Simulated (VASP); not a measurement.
# CoP (Fm-3m) in VASP: single point with PBE+U

Aim: the single point of CoP with PBE+U.

Everything below comes from runs of VASP 6.6.1. Logs are shortened: lines on timing, memory, paths and dates and some standing lists are left out, and cuts for length are marked.

## Step 1: The cell of the first run

It takes space group Fm-3m (No. 225, cubic). Conventional cell: a = 5.038 Å, b = 5.038 Å, c = 5.038 Å, α = 90.00°, β = 90.00°, γ = 90.00°. Within 3.3 Å of Co (site symmetry m-3m) lie 6 P at 2.52 Å. P (site symmetry m-3m) has 6 Co at 2.52 Å within 3.3 Å.

## Step 2: Single point, PBE+U

INCAR

```
SYSTEM = CoP
PREC     = Accurate       ! precision mode
ENCUT    = 600            ! plane-wave cutoff, eV
EDIFF    = 1E-6           ! SCF threshold, eV
ISMEAR   = -1             ! smearing method
SIGMA    = 0.0136         ! smearing width, eV
LREAL    = .False.        ! projectors in reciprocal space
LASPH    = .True.         ! aspherical terms in the spheres
NELM     = 200            ! most SCF steps
ALGO     = Normal         ! electronic algorithm
ISIF     = 2              ! what is computed and relaxed
LWAVE    = .False.        ! write WAVECAR
LCHARG   = .False.        ! write CHGCAR
LMAXMIX  = 4              ! l up to which the mixer works
LDAU     = .True.         ! DFT+U
LDAUTYPE = 2            
LDAUL    = 2 -1           ! shell
LDAUU    = 2.75 0         ! U, eV
LDAUJ    = 0 0          
LDAUPRINT= 1            
GGA      = PE             ! functional
NBANDS   = 14             ! bands
GGA_COMPAT= .False.
```

KPOINTS

```
regular mesh
0
Gamma
  8 8 8
  0 0 0
```

POSCAR

```
CoP
1.0
    0.0000000000      2.5190073100      2.5190073100
    2.5190073100      0.0000000000      2.5190073100
    2.5190073100      2.5190073100      0.0000000000
Co P
1 1
Direct
    0.0000000000      0.0000000000      0.0000000000
    0.5000000000      0.5000000000      0.5000000000
```

Potentials or basis: VASP PAW PBE potentials, release 64 (Co, P).

Started as:

```sh
$ cat potpaw_PBE.64/Co/POTCAR potpaw_PBE.64/P/POTCAR > POTCAR
$ mpirun -np 1 vasp_std > vasp.out
```

OUTCAR:

```text
SYSTEM = CoP
   PREC = Accurate
   ENCUT = 600
   EDIFF = 1E-6
   ISMEAR = -1
   LREAL = .False.
   LASPH = .True.
   NELM = 200
   ISIF = 2
   GGA = PE

 ion  position               nearest neighbor table
   1  0.000  0.000  0.000-   2 2.52   2 2.52   2 2.52   2 2.52   2 2.52   2 2.52
   2  0.500  0.500  0.500-   1 2.52   1 2.52   1 2.52   1 2.52   1 2.52   1 2.52

  LATTYP: Found a face centered cubic cell.
 ALAT       =     5.0380146200

  Lattice vectors:

 A1 = (   0.0000000000,   2.5190073100,   2.5190073100)
 A2 = (   2.5190073100,   0.0000000000,   2.5190073100)
 A3 = (   2.5190073100,   2.5190073100,   0.0000000000)

Analysis of symmetry for initial positions (statically):
=====================================================================
 Subroutine PRICEL returns:
 Original cell was already a primitive cell.

 Routine SETGRP: Setting up the symmetry group for a
 face centered cubic supercell.

 Subroutine GETGRP returns: Found 48 space group operations
 (whereof 48 operations were pure point group operations)
 out of a pool of 48 trial point group operations.

The static configuration has the point symmetry O_h .

Analysis of symmetry for dynamics (positions and initial velocities):
=====================================================================
 Subroutine PRICEL returns:
 Original cell was already a primitive cell.

 Routine SETGRP: Setting up the symmetry group for a
 face centered cubic supercell.

 Subroutine GETGRP returns: Found 48 space group operations
 (whereof 48 operations were pure point group operations)
 out of a pool of 48 trial point group operations.

The dynamic configuration has the point symmetry O_h .

 Subroutine INISYM returns: Found 48 space group operations
 (whereof 48 operations are pure point group operations),
 and found     1 'primitive' translations

----------------------------------------------------------------------------------------

                                     Primitive cell

  volume of cell :      31.9682

  direct lattice vectors                    reciprocal lattice vectors
     0.000000000  2.519007310  2.519007310    -0.198490889  0.198490889  0.198490889
     2.519007310  0.000000000  2.519007310     0.198490889 -0.198490889  0.198490889
     2.519007310  2.519007310  0.000000000     0.198490889  0.198490889 -0.198490889

  length of vectors
     3.562414302  3.562414302  3.562414302     0.343796304  0.343796304  0.343796304

  position of ions in fractional coordinates (direct lattice)
     0.000000000  0.000000000  0.000000000
     0.500000000  0.500000000  0.500000000

  ion indices of the primitive-cell ions
   primitive index   ion index
                 1           1
                 2           2

----------------------------------------------------------------------------------------

 KPOINTS: regular mesh

Automatic generation of k-mesh.
 Grid dimensions read from file:
 generate k-points for:    8    8    8

 Generating k-lattice:

  Cartesian coordinates                     Fractional coordinates (reciprocal lattice)
    -0.024811361  0.024811361  0.024811361     0.125000000  0.000000000  0.000000000
     0.024811361 -0.024811361  0.024811361     0.000000000  0.125000000  0.000000000
     0.024811361  0.024811361 -0.024811361     0.000000000  0.000000000  0.125000000

  Length of vectors
     0.042974538  0.042974538  0.042974538

  Shift w.r.t. Gamma in fractional coordinates (k-lattice)
     0.000000000  0.000000000  0.000000000
[... 40 lines left out ...]
   NGXF,Y,Z  is equivalent  to a cutoff of  26.13, 26.13, 26.13 a.u.
 SYSTEM =  CoP
   PREC   = accura    normal or accurate (medium, high low for compatibility)
   ISTART =      0    job   : 0-new  1-cont  2-samecut
   ICHARG =      2    charge: 1-file 2-atom 10-const
   ISPIN  =      1    spin polarized calculation?
   LNONCOLLINEAR =      F non collinear calculations
   LSORBIT =      F    spin-orbit coupling
   LASPH  =      T    aspherical Exc in radial PAW
   ENCUT  =  600.0 eV  44.10 Ry    6.64 a.u.   7.12  7.12  7.12*2*pi/ulx,y,z
   NELM   =    200;   NELMIN=  2; NELMDL= -5     # of ELM steps
   EDIFF  = 0.1E-05   stopping-criterion for ELM
   LREAL  =      F    real-space projection
   EDIFFG = 0.1E-04   stopping-criterion for IOM
   NSW    =      0    number of steps for IOM
   IBRION =     -1    ionic relax: 0-MD 1-quasi-New 2-CG
   NFREE  =      0    steps in history (QN), initial steepest desc. (CG)
   ISIF   =      2    stress and relaxation
   ISYM   =      2    0-nonsym 1-usesym 2-fastsym
   POTIM  = 0.5000    time-step for ionic-motion
   TEBEG  =    0.0;   TEEND  =   0.0 temperature during run
   PSTRESS=    0.0 pullay stress
   NELECT =      14.0000    total number of electrons
   NUPDOWN=      -1.0000    fix difference up-down
   EMIN   =  10.00;   EMAX   =-10.00  energy-range for DOS
   EFERMI =   0.00;   METHOD = LEGACY
   ISMEAR =    -1;   SIGMA  =   0.01  broadening in eV -4-tet -1-fermi 0-gaus
   EFERMI_NEDOS =   21; number of points for ismear=-14 and -15
   IALGO  =     38    algorithm
   IMIX   =      4    mixing-type and parameters
     AMIX     =   0.40;   BMIX     =  1.00
     AMIX_MAG =   1.60;   BMIX_MAG =  1.00
  volume/ion in A,a.u.               =      15.98       107.87
  Fermi-wavevector in a.u.,A,eV,Ry     =   1.243211  2.349328 21.028796  1.545573
  Thomas-Fermi vector in A             =   2.377531
   LORBIT       =      0    0 simple, 1 ext, 2 COOP (PROOUT), +10 PAW based schemes
 LDA+U is selected, type is set to LDAUTYPE =  2
   angular momentum for each species LDAUL =     2   -1
   U (eV)           for each species LDAUU =   2.8  0.0
   J (eV)           for each species LDAUJ =   0.0  0.0
   GGA     = PE    functional components
   LHFCALC =     F    Hartree Fock is set to
   AEXX    =    0.0000 exact exchange contribution
   IVDW    =     0    specifies the selected vdW correction
   LEPSILON=     F    determine dielectric tensor
   LRPA    =     F    only Hartree local field effects (RPA)
 non-spin polarized calculation
  energy-cutoff  :      600.00
  volume of cell :       31.97
 maximum number of plane-waves:      1090
   NGX = 15   NGY = 15   NGZ = 15

atom =   1  type =  1  l = 2

 onsite density matrix

spin component  1

  0.9054  0.0000  0.0000 -0.0000  0.0000
  0.0000  0.9054  0.0000  0.0000  0.0000
  0.0000  0.0000  0.4979 -0.0000 -0.0000
 -0.0000  0.0000 -0.0000  0.9054 -0.0000
  0.0000  0.0000 -0.0000 -0.0000  0.4979

spin component  2

  0.9054  0.0000  0.0000 -0.0000  0.0000
  0.0000  0.9054  0.0000  0.0000  0.0000
  0.0000  0.0000  0.4979 -0.0000 -0.0000
 -0.0000  0.0000 -0.0000  0.9054 -0.0000
  0.0000  0.0000 -0.0000 -0.0000  0.4979

 occupancies and eigenvectors

  o =  0.4979  v =  0.0000 -0.0000  0.2730  0.0000  0.9620  0.0000  0.0000  0.0000  0.0000  0.0000      0.0000  0.0000  0.0000  0.0000  0.0000  0.0000  0.0000  0.0000  0.0000  0.0000
  o =  0.4979  v =  0.0000  0.0000  0.0000  0.0000  0.0000  0.0000 -0.0000  0.2730  0.0000  0.9620      0.0000  0.0000  0.0000  0.0000  0.0000  0.0000  0.0000  0.0000  0.0000  0.0000
  o =  0.4979  v =  0.0000  0.0000 -0.9620 -0.0000  0.2730  0.0000  0.0000  0.0000  0.0000  0.0000      0.0000  0.0000  0.0000  0.0000  0.0000  0.0000  0.0000  0.0000  0.0000  0.0000
  o =  0.4979  v =  0.0000  0.0000  0.0000  0.0000  0.0000  0.0000  0.0000 -0.9620 -0.0000  0.2730      0.0000  0.0000  0.0000  0.0000  0.0000  0.0000  0.0000  0.0000  0.0000  0.0000
  o =  0.9054  v =  0.0000 -0.4168  0.0000 -0.9090  0.0000  0.0000  0.0000  0.0000  0.0000  0.0000      0.0000  0.0000  0.0000  0.0000  0.0000  0.0000  0.0000  0.0000  0.0000  0.0000
  o =  0.9054  v =  0.0000  0.0000  0.0000  0.0000  0.0000  1.0000  0.0000  0.0000  0.0000  0.0000      0.0000  0.0000  0.0000  0.0000  0.0000  0.0000  0.0000  0.0000  0.0000  0.0000
  o =  0.9054  v =  0.0000  0.0000  0.0000  0.0000  0.0000  0.0000 -0.4168  0.0000 -0.9090  0.0000      0.0000  0.0000  0.0000  0.0000  0.0000  0.0000  0.0000  0.0000  0.0000  0.0000
  o =  0.9054  v =  1.0000  0.0000  0.0000  0.0000  0.0000  0.0000  0.0000  0.0000  0.0000  0.0000      0.0000  0.0000  0.0000  0.0000  0.0000  0.0000  0.0000  0.0000  0.0000  0.0000
  o =  0.9054  v =  0.0000 -0.9090 -0.0000  0.4168 -0.0000  0.0000  0.0000  0.0000  0.0000  0.0000      0.0000  0.0000  0.0000  0.0000  0.0000  0.0000  0.0000  0.0000  0.0000  0.0000
  o =  0.9054  v =  0.0000  0.0000  0.0000  0.0000  0.0000  0.0000 -0.9090 -0.0000  0.4168 -0.0000      0.0000  0.0000  0.0000  0.0000  0.0000  0.0000  0.0000  0.0000  0.0000  0.0000

 number of electron      14.0000005 magnetization

 Free energy of the ion-electron system (eV)
  ---------------------------------------------------
  ext. energy  EPLUGINS =         0.00000000
  ---------------------------------------------------
  free energy    TOTEN  =        -9.52978085 eV

  energy without entropy =       -9.52859369  energy(sigma->0) =       -9.52918727

 E-fermi :   6.5237     XC(G=0): -11.0167

 val. band max:        6.4880271021   @ k =  -0.2500   0.5000   0.2500
 cond. band min:       6.5496598436   @ k =  -0.2500   0.2500   0.0000
 fundamental gap:      0.0616327414
 Fermi energy:         6.5237151890

 k-point     1 :       0.0000    0.0000    0.0000
  band No.  band energies     occupation
      1      -5.5673      2.00000
      2       4.6120      2.00000
      3       4.6120      2.00000
      4       4.6120      2.00000
      5       5.5635      2.00000
      6       5.5636      2.00000
      7       7.6867      0.00000
      8       7.6867      0.00000
      9       7.6867      0.00000
     10      12.8341      0.00000
     11      16.1724      0.00000
     12      16.1724      0.00000
     13      16.1724      0.00000
     14      18.7620      0.00000
[... 377 lines left out ...]
      1      -3.0330      2.00000
      2       1.3969      2.00000
      3       3.3663      2.00000
      4       4.0266      2.00000
      5       5.2163      2.00000
      6       5.3783      2.00000
      7       5.5421      2.00000
      8       7.7757      0.00000
      9       8.1608      0.00000
     10      12.9785      0.00000
     11      13.2149      0.00000
     12      15.8495      0.00000
     13      17.3177      0.00000
     14      19.9090      0.00000

 [... further k-points ...]
[... 5 lines left out ...]
  --------------------------------------------------------------------------------------
  -------------------------------------------------------------------------------------
  Total       -4.6346203     -4.6346203     -4.6346203     -0.0000000      0.0000000     -0.0000000
  in kB     -232.2771338   -232.2771338   -232.2771338     -0.0000000      0.0000000     -0.0000000
  external PRESSURE =    -232.2771338 kB  Pullay stress =       0.0000000 kB

 VOLUME and BASIS-vectors are now :
 -----------------------------------------------------------------------------
  energy-cutoff  :      600.00
  volume of cell :       31.97
      direct lattice vectors                 reciprocal lattice vectors
     0.000000000  2.519007310  2.519007310    -0.198490889  0.198490889  0.198490889
     2.519007310  0.000000000  2.519007310     0.198490889 -0.198490889  0.198490889
     2.519007310  2.519007310  0.000000000     0.198490889  0.198490889 -0.198490889

 POSITION                                       TOTAL-FORCE (eV/Angst)
 -----------------------------------------------------------------------------------
      0.00000      0.00000      0.00000         0.000000      0.000000      0.000000
      2.51901      2.51901      2.51901        -0.000000     -0.000000     -0.000000
 -----------------------------------------------------------------------------------
    total drift:                               -0.000000      0.000000      0.000000

  FREE ENERGIE OF THE ION-ELECTRON SYSTEM (eV)
  ---------------------------------------------------
  free  energy   TOTEN  =        -9.5297808505 eV

  energy  without entropy=       -9.5285936894  energy(sigma->0) =       -9.52918727
```

It took 14 s on 1 thread of Intel Xeon 8481C, shared host; peak memory 0.16 GiB.

Results:

```
Free energy            : -9.5298 eV
Pressure               : -23.2 GPa
Band gap on the k mesh : zero (bands 7 and 8 overlap by 1.83 eV)
```

Eigenvalues of the final occupation matrices:
```tsv
site	spin	trace	eigenvalues
site 1 d	1	3.71	0.50 0.50 0.91 0.91 0.91
site 1 d	2	3.71	0.50 0.50 0.91 0.91 0.91
```

Caveat: the cell stands under tension; the run has no spin polarisation; U without spin polarisation on a metal has little footing; the U is typed as a test and isn't derived for this compound.

The gap in the log of VASP goes by the Fermi energy; the results here count the filled bands.